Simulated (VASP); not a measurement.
Calculation: r2SCAN meta-GGA, VASP's PBE PAW potentials (set 64) (plane waves; VASP 6.6.1).

Input for VASP

File KPOINTS:
```
Automatic mesh
0
Gamma
10 10 10
0 0 0
```

INCAR:
```
# general
SYSTEM  = WN
PREC    = Accurate
ENCUT   = 520
LREAL   = .False.
LASPH   = .True.

# electronic loop
EDIFF   = 1E-6
NELM    = 100
ALGO    = Normal
LMAXMIX = 6
LMIXTAU = .True.

# smearing
ISMEAR  = 0
SIGMA   = 0.05

# functional
METAGGA = R2SCAN

# ions
IBRION  = 2
NSW     = 60
ISIF    = 3
EDIFFG  = -0.01

# output
LWAVE   = .False.
LCHARG  = .False.
```

**POSCAR**
```
WN
1
    0.0000000000     2.0650000000     2.0650000000
    2.0650000000     0.0000000000     2.0650000000
    2.0650000000     2.0650000000     0.0000000000
N W
1 1
Direct
  0.5000000000   0.5000000000   0.5000000000
  0.0000000000   0.0000000000   0.0000000000
```

POTCAR, in this order: N W_sv (PBE.64 set). Program: vasp_std.

Output

### OUTCAR
```
 ion  position               nearest neighbor table
   1  0.500  0.500  0.500-   2 2.06   2 2.06   2 2.06   2 2.06   2 2.06   2 2.06
   2  0.000  0.000  0.000-   1 2.06   1 2.06   1 2.06   1 2.06   1 2.06   1 2.06
  LATTYP: Found a face centered cubic cell.
 ALAT       =     4.1300000000
 Subroutine PRICEL returns:
 Original cell was already a primitive cell.
 Subroutine GETGRP returns: Found 48 space group operations
The static configuration has the point symmetry O_h .
The dynamic configuration has the point symmetry O_h .
 Subroutine INISYM returns: Found 48 space group operations
 Subroutine IBZKPT returns following result:
 Found     47 irreducible k-points:

 Following reciprocal coordinates:
            Coordinates               Weight
  0.000000  0.000000  0.000000      1.000000
  0.100000  0.000000  0.000000      8.000000
  0.200000  0.000000  0.000000      8.000000
  0.300000  0.000000  0.000000      8.000000
  0.400000  0.000000  0.000000      8.000000
  0.500000  0.000000  0.000000      4.000000
  0.100000  0.100000  0.000000      6.000000
  0.200000  0.100000  0.000000     24.000000
  0.300000  0.100000  0.000000     24.000000
...
```

### OSZICAR
```
...
DAV:   1     0.908917214330E+02    0.90892E+02   -0.10483E+04  1222   0.169E+03
DAV:   2    -0.622233282776E+02   -0.15312E+03   -0.14946E+03  1422   0.432E+02
DAV:   3    -0.675312517321E+02   -0.53079E+01   -0.51878E+01  1467   0.764E+01
DAV:   4    -0.675781234650E+02   -0.46872E-01   -0.46860E-01  1382   0.733E+00
DAV:   5    -0.675784119148E+02   -0.28845E-03   -0.28845E-03  1407   0.593E-01    0.427E+01
DAV:   6    -0.584507788994E+02    0.91276E+01   -0.10472E+01  1423   0.410E+01    0.127E+01
DAV:   7    -0.594577346389E+02   -0.10070E+01   -0.96595E-01  1352   0.989E+00    0.944E+00
DAV:   8    -0.591474228758E+02    0.31031E+00   -0.50687E-01  1432   0.652E+00    0.292E+00
DAV:   9    -0.592094087894E+02   -0.61986E-01   -0.72256E-02  1412   0.256E+00    0.947E-01
DAV:  10    -0.592098367245E+02   -0.42794E-03   -0.28125E-02  1352   0.137E+00    0.190E-01
DAV:  11    -0.592122896179E+02   -0.24529E-02   -0.39066E-03  1347   0.629E-01    0.131E-01
DAV:  12    -0.592123170708E+02   -0.27453E-04   -0.75272E-04  1347   0.269E-01    0.455E-02
DAV:  13    -0.592122910605E+02    0.26010E-04   -0.50826E-05  1307   0.105E-01    0.173E-02
DAV:  14    -0.592123092789E+02   -0.18218E-04   -0.24287E-05  1282   0.520E-02    0.161E-03
DAV:  15    -0.592123078378E+02    0.14411E-05   -0.36169E-06  1272   0.195E-02    0.169E-03
DAV:  16    -0.592123078592E+02   -0.21352E-07   -0.99607E-08   641   0.384E-03
   1 F= -.59212308E+02 E0= -.59210525E+02  d E =-.592123E+02
       N       E                     dE             d eps       ncg     rms          rms(c)
DAV:   1    -0.118797213443E+03   -0.59585E+02   -0.15524E+03  1227   0.615E+02    0.110E+02
DAV:   2    -0.877922600421E+02    0.31005E+02   -0.65912E+02  1523   0.153E+02    0.721E+01
DAV:   3    -0.579639014662E+02    0.29828E+02   -0.58829E+01  1390   0.483E+01    0.487E+01
DAV:   4    -0.568425487193E+02    0.11214E+01   -0.10627E+01  1509   0.191E+01    0.279E+01
DAV:   5    -0.551310108534E+02    0.17115E+01   -0.50039E+00  1402   0.233E+01    0.500E+00
DAV:   6    -0.561581320565E+02   -0.10271E+01   -0.22837E+00  1304   0.148E+01    0.377E+00
DAV:   7    -0.567820038055E+02   -0.62387E+00   -0.17472E+00  1469   0.982E+00    0.199E+00
DAV:   8    -0.566522559681E+02    0.12975E+00   -0.57811E-02  1323   0.241E+00    0.112E+00
DAV:   9    -0.566370649410E+02    0.15191E-01   -0.44731E-02  1466   0.137E+00    0.380E-01
DAV:  10    -0.566291043892E+02    0.79606E-02   -0.96402E-03  1482   0.935E-01    0.128E-01
DAV:  11    -0.566362864338E+02   -0.71820E-02   -0.52399E-03  1252   0.736E-01    0.130E-01
DAV:  12    -0.566405092704E+02   -0.42228E-02   -0.36020E-03  1475   0.712E-01    0.129E-01
DAV:  13    -0.566555474933E+02   -0.15038E-01   -0.10650E-01  1516   0.755E-02    0.147E-01
DAV:  14    -0.566557178735E+02   -0.17038E-03   -0.19815E-04  1395   0.866E-02    0.131E-01
DAV:  15    -0.566555934983E+02    0.12438E-03   -0.18553E-03  1520   0.326E-01    0.204E-02
DAV:  16    -0.566555911618E+02    0.23365E-05   -0.98507E-05  1478   0.771E-02    0.946E-03
DAV:  17    -0.566555999364E+02   -0.87746E-05   -0.55331E-06  1263   0.234E-02    0.791E-03
DAV:  18    -0.566555986748E+02    0.12616E-05   -0.18476E-06   788   0.126E-02    0.512E-03
DAV:  19    -0.566555972718E+02    0.14030E-05   -0.26612E-06  1152   0.158E-02    0.214E-03
DAV:  20    -0.566555983966E+02   -0.11248E-05   -0.16314E-07   611   0.486E-03    0.201E-03
DAV:  21    -0.566555981166E+02    0.28005E-06   -0.12672E-07   611   0.329E-03
   2 F= -.56655598E+02 E0= -.56652915E+02  d E =0.255671E+01
       N       E                     dE             d eps       ncg     rms          rms(c)
DAV:   1    -0.839920783450E+02   -0.27336E+02   -0.57092E+02  1227   0.278E+02    0.629E+01
DAV:   2    -0.629797021246E+02    0.21012E+02   -0.37018E+01  1272   0.905E+01    0.134E+01
DAV:   3    -0.598399999461E+02    0.31397E+01   -0.97993E+00  1317   0.412E+01    0.114E+01
DAV:   4    -0.593961262566E+02    0.44387E+00   -0.37545E+00  1517   0.164E+01    0.496E+00
DAV:   5    -0.596762198947E+02   -0.28009E+00   -0.25502E-01  1467   0.556E+00    0.254E+00
DAV:   6    -0.598090012401E+02   -0.13278E+00   -0.79081E-01  1442   0.658E+00    0.875E-01
DAV:   7    -0.598052217433E+02    0.37795E-02   -0.50595E-02  1357   0.222E+00    0.453E-01
DAV:   8    -0.598062770224E+02   -0.10553E-02   -0.25361E-03  1282   0.584E-01    0.388E-01
DAV:   9    -0.598078801995E+02   -0.16032E-02   -0.10997E-02  1472   0.777E-01    0.887E-02
DAV:  10    -0.598077691449E+02    0.11105E-03   -0.11871E-03  1312   0.295E-01    0.541E-02
DAV:  11    -0.598077602745E+02    0.88704E-05   -0.30040E-05  1467   0.556E-02    0.461E-02
DAV:  12    -0.598077934545E+02   -0.33180E-04   -0.11455E-04  1487   0.100E-01    0.199E-02
DAV:  13    -0.598078101734E+02   -0.16719E-04   -0.18439E-05  1342   0.428E-02    0.235E-02
DAV:  14    -0.598078043697E+02    0.58037E-05   -0.38210E-06  1237   0.237E-02    0.859E-03
DAV:  15    -0.598078078848E+02   -0.35151E-05   -0.12942E-06   626   0.120E-02    0.234E-03
DAV:  16    -0.598078077253E+02    0.15943E-06   -0.17756E-07   611   0.534E-03
   3 F= -.59807808E+02 E0= -.59805644E+02  d E =-.595500E+00
       N       E                     dE             d eps       ncg     rms          rms(c)
DAV:   1    -0.598937322589E+02   -0.85924E-01   -0.19199E+00  1287   0.195E+01    0.335E+00
DAV:   2    -0.598307653761E+02    0.62967E-01   -0.13263E-01  1277   0.443E+00    0.858E-01
DAV:   3    -0.598247284638E+02    0.60369E-02   -0.21716E-02  1322   0.189E+00    0.239E-01
DAV:   4    -0.598236379231E+02    0.10905E-02   -0.12327E-02  1547   0.950E-01    0.277E-01
DAV:   5    -0.598234522092E+02    0.18571E-03   -0.38189E-04  1237   0.227E-01    0.290E-01
DAV:   6    -0.598235797115E+02   -0.12750E-03   -0.47069E-04  1437   0.157E-01    0.277E-01
DAV:   7    -0.598249783836E+02   -0.13987E-02   -0.14171E-03  1462   0.341E-01    0.217E-01
DAV:   8    -0.598249444171E+02    0.33967E-04   -0.39940E-04  1457   0.196E-01    0.158E-01
DAV:   9    -0.598249487480E+02   -0.43309E-05   -0.50043E-05  1427   0.552E-02    0.117E-01
DAV:  10    -0.598249481467E+02    0.60127E-06   -0.20174E-04  1402   0.103E-01    0.283E-02
DAV:  11    -0.598272095351E+02   -0.22614E-02   -0.16757E-05  1357   0.369E-02    0.661E-03
DAV:  12    -0.598272170866E+02   -0.75514E-05   -0.90125E-05  1002   0.132E-02    0.944E-03
DAV:  13    -0.598272196582E+02   -0.25717E-05   -0.16949E-06   752   0.109E-02    0.424E-03
DAV:  14    -0.598272208650E+02   -0.12067E-05   -0.90456E-07   627   0.798E-03    0.633E-03
DAV:  15    -0.598272204133E+02    0.45171E-06   -0.16476E-07   611   0.520E-03
   4 F= -.59827220E+02 E0= -.59825154E+02  d E =-.614913E+00
       N       E                     dE             d eps       ncg     rms          rms(c)
DAV:   1    -0.598316007976E+02   -0.43799E-02   -0.10536E-01  1287   0.462E+00    0.782E-01
DAV:   2    -0.598281678446E+02    0.34330E-02   -0.72265E-03  1277   0.103E+00    0.207E-01
DAV:   3    -0.598278494359E+02    0.31841E-03   -0.11823E-03  1322   0.442E-01    0.524E-02
DAV:   4    -0.598277955750E+02    0.53861E-04   -0.63872E-04  1547   0.217E-01    0.635E-02
DAV:   5    -0.598277876056E+02    0.79694E-05   -0.18599E-05  1232   0.507E-02    0.654E-02
DAV:   6    -0.598277617339E+02    0.25872E-04   -0.64835E-05  1457   0.582E-02    0.721E-02
DAV:   7    -0.598278689394E+02   -0.10721E-03   -0.37038E-05  1222   0.732E-02    0.107E-01
DAV:   8    -0.598278619229E+02    0.70165E-05   -0.11422E-04  1502   0.993E-02    0.816E-02
DAV:   9    -0.598278634801E+02   -0.15572E-05   -0.21544E-05  1377   0.354E-02    0.555E-02
DAV:  10    -0.598278641392E+02   -0.65905E-06   -0.10268E-05  1402   0.239E-02    0.341E-02
DAV:  11    -0.598278664531E+02   -0.23139E-05   -0.12287E-05  1397   0.271E-02    0.980E-03
DAV:  12    -0.598278674970E+02   -0.10439E-05   -0.14898E-06   771   0.105E-02    0.577E-04
DAV:  13    -0.598278678495E+02   -0.35254E-06   -0.15950E-07   611   0.419E-03
   5 F= -.59827868E+02 E0= -.59825820E+02  d E =-.615560E+00
```

OUTCAR:
```
------------------------ aborting loop because EDIFF is reached ----------------------------------------
  FORCE on cell =-STRESS in cart. coord.  units (eV):
  Direction    XX          YY          ZZ          XY          YZ          ZX
  --------------------------------------------------------------------------------------
  Total        0.0031216      0.0031216      0.0031216     -0.0000000      0.0000000      0.0000000
  in kB        0.2445236      0.2445236      0.2445236     -0.0000000      0.0000000      0.0000000
  external PRESSURE =       0.2445236 kB  Pullay stress =       0.0000000 kB
  volume of cell :       20.45
      direct lattice vectors                 reciprocal lattice vectors
     0.000000000  2.170598664  2.170598664    -0.230351197  0.230351197  0.230351197
     2.170598664 -0.000000000  2.170598664     0.230351197 -0.230351197  0.230351197
     2.170598664  2.170598664  0.000000000     0.230351197  0.230351197 -0.230351197
 POSITION                                       TOTAL-FORCE (eV/Angst)
 -----------------------------------------------------------------------------------
      2.17060      2.17060      2.17060        -0.000000      0.000000      0.000000
      0.00000      0.00000      0.00000         0.000000     -0.000000     -0.000000
 -----------------------------------------------------------------------------------
    total drift:                                0.000000     -0.000000     -0.000000
  FREE ENERGIE OF THE ION-ELECTRON SYSTEM (eV)
  ---------------------------------------------------
  free  energy   TOTEN  =       -59.8278678495 eV

  energy  without entropy=      -59.8237714157  energy(sigma->0) =      -59.82581963

 reached required accuracy - stopping structural energy minimisation
```
(Selected blocks of OUTCAR.)

**CONTCAR**
```
WN
   1.00000000000000
     0.0000000000000000    2.1705986637438834    2.1705986637438834
     2.1705986637438834   -0.0000000000000000    2.1705986637438834
     2.1705986637438834    2.1705986637438834    0.0000000000000000
  N               W
     1     1
Direct
     0.5000000000000000    0.5000000000000000    0.5000000000000000
     0.0000000000000000    0.0000000000000000    0.0000000000000000
```

Energy and stress use the plane-wave basis of the starting cell.

The structure comes from a measured WN entry (Fm-3m) of the Crystallography Open Database, whose conditions weren't checked. This run relaxes it. Symmetry was kept, so distortions that lower it aren't found. The electron count is odd and the run is not spin-polarised, which forces a metal. VASP warned that the highest band is occupied, so more bands are needed.
